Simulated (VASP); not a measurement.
```xyz
15
Lattice="3.8636 0.0000 0.0000 -1.9318 3.3460 0.0000 0.0000 0.0000 30.9227" Properties=species:S:1:pos:R:3 pbc="T T T"
O      0.0000     0.0000     8.3634
O      1.9318     1.1153    11.5181
O      0.0000     2.2307     9.9408
O      0.0000     2.2307    14.6727
O      0.0000     0.0000    13.0954
O      0.0000     0.0000    17.8273
O      1.9318     1.1153    16.2500
O      1.9318     1.1153    20.9819
O      0.0000     2.2307    19.4046
O      0.0000     0.0000    22.5592
Ce     1.9318     1.1153     9.1521
Ce     0.0000     2.2307    12.3067
Ce     0.0000     0.0000    15.4613
Ce     1.9318     1.1153    18.6159
Ce     0.0000     2.2307    21.7706
```

Level of theory: PBE GGA, VASP's PBE PAW potentials (set 64) (plane waves; VASP). Numerical set-up: PREC = Normal, EDIFF = 1E-5, 450 eV cut-off, 6×6×1 Γ-centred mesh, Gaussian smearing of 0.050 eV, potentials O Ce.

**Question.** The ions are relaxed. Predict the relaxed structure.

**Answer.** 
```xyz
15
Lattice="3.8636 0.0000 0.0000 -1.9318 3.3460 0.0000 0.0000 0.0000 30.9227" Properties=species:S:1:pos:R:3 pbc="T T T"
O      0.0000     0.0000     8.3914
O      1.9318     1.1153    11.4912
O      0.0000     2.2307     9.9549
O      0.0000     2.2307    14.6706
O      0.0000     0.0000    13.0880
O      3.8636     0.0000    17.8346
O      1.9318     1.1153    16.2521
O      1.9318     1.1153    20.9678
O      0.0000     2.2307    19.4315
O      3.8636     0.0000    22.5313
Ce     1.9318     1.1153     9.1595
Ce     0.0000     2.2307    12.2968
Ce     3.8636     0.0000    15.4613
Ce     1.9318     1.1153    18.6259
Ce     0.0000     2.2307    21.7632
```

**Question.** How much energy does the relaxation gain?

**Answer.** The energy (σ→0) changes by +19.5 meV/atom, in 11 ionic steps.

The cell is a thin slab with vacuum, built from CeO2 (fluorite): (111) face. The run is not spin-polarised, so no magnetic state was tried.
